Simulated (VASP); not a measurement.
OSZICAR of a VASP run on LiI (space group Fm-3m):

**OSZICAR**
```
       N       E                     dE             d eps       ncg     rms          rms(c)
DAV:   1     0.331714548135E+02    0.33171E+02   -0.31266E+03   522   0.814E+02
DAV:   2    -0.435057514676E+01   -0.37522E+02   -0.36126E+02   699   0.128E+02
DAV:   3    -0.580395879832E+01   -0.14534E+01   -0.14518E+01   643   0.292E+01
DAV:   4    -0.585293662015E+01   -0.48978E-01   -0.48951E-01   807   0.575E+00
DAV:   5    -0.585361900531E+01   -0.68239E-03   -0.68237E-03   662   0.604E-01    0.241E+00
DAV:   6    -0.584072763030E+01    0.12891E-01   -0.19236E-02   618   0.965E-01    0.155E+00
DAV:   7    -0.584887045097E+01   -0.81428E-02   -0.27802E-02   618   0.115E+00    0.281E-01
DAV:   8    -0.584937513700E+01   -0.50469E-03   -0.38253E-03   612   0.479E-01    0.791E-02
DAV:   9    -0.584937751966E+01   -0.23827E-05   -0.89671E-05   717   0.855E-02    0.693E-02
DAV:  10    -0.584938094975E+01   -0.34301E-05   -0.25749E-05   651   0.373E-02    0.509E-02
DAV:  11    -0.584940020005E+01   -0.19250E-04   -0.33691E-05   557   0.469E-02    0.235E-02
DAV:  12    -0.584940255582E+01   -0.23558E-05   -0.11057E-06   550   0.100E-02    0.657E-03
DAV:  13    -0.584940296701E+01   -0.41119E-06   -0.30203E-07   345   0.494E-03
   1 F= -.58494030E+01 E0= -.58494030E+01  d E =-.137353E-33
```

Task: Which electronic solver shows in the log?

Result: It is blocked Davidson (ALGO = Normal, or the opening steps of other solvers). The INCAR had ALGO = Normal.

Task: Can the final energy be trusted as converged?

Result: The calculation finished and met its thresholds. It stopped with EDIFF = 1E-6, NELM = 100 (PBE GGA, plane waves, VASP's PBE PAW potentials (set 64)).

The structure comes from a computed database's LiI entry; how it stands against other phases isn't given here. The cell was not relaxed at this level.
